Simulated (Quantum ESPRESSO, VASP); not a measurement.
VASP ran on this input.

File POSCAR:
```
LaC2
3.2882450
 -0.6012857923   0.6012857923   1.0000000000
  0.6012857923  -0.6012857923   1.0000000000
  0.6012857923   0.6012857923  -1.0000000000
La C
1 2
Cart
  0.0000000000   0.0000000000   0.0000000000
 -0.0000000000   0.0000000000   0.8037200000
  0.0000000000  -0.0000000000   1.1962800000
```

### INCAR
```
! general
SYSTEM =LaC2
PREC   =Accurate
ENCUT  =400
LREAL  =F
LASPH  =T

! electronic loop
EDIFF  =1E-6
NELM   =100
ALGO   =Normal
LMAXMIX=6

! smearing
ISMEAR =-1
SIGMA  =0.1

! ions
ISIF   =2

! output
LWAVE  =F
LCHARG =F
```

### KPOINTS
```
kpoints
0
G
14 14 14
```

POTCAR, in this order: La C (LDA.64 set). Program: vasp_std.

Task: Translate it to Quantum ESPRESSO.

Result: One input that does it (LDA (PZ), GBRV 1.5 ultrasoft (LDA) pseudopotentials):
```
&control
    calculation = 'scf',
    prefix = 'LaC2',
    outdir = './work',
    pseudo_dir = './',
    tprnfor = .true.,
    tstress = .true.,
/
&system
    ibrav = 0,
    nat = 3,
    ntyp = 2,
    ecutwfc = 40,
    ecutrho = 200,
    occupations = 'smearing',
    smearing = 'fd',
    degauss = 0.0073499,
/
&electrons
    conv_thr = 1.0e-11,
    mixing_beta = 0.7,
/
ATOMIC_SPECIES
La   138.9055  la_lda_v1.uspp.F.UPF
C     12.0110  c_lda_v1.2.uspp.F.UPF
CELL_PARAMETERS bohr
  -3.736319250     3.736319250     6.213882481
   3.736319250    -3.736319250     6.213882481
   3.736319250     3.736319250    -6.213882481
ATOMIC_POSITIONS crystal
La    0.000000000    0.000000000    0.000000000
C     0.401860000    0.401860000    0.000000000
C     0.598140000    0.598140000    0.000000000
K_POINTS automatic
14 14 14  0 0 0
```
Both are inputs of real runs that ended normally. What can't carry over is the choice of potentials or basis and its cut-off, and each code's defaults.

Both runs use the Perdew-Zunger fit of the LDA.

The structure comes from a computed database's LaC2 entry; how it stands against other phases isn't given here. The cell was not relaxed at this level, and it may have been scaled.
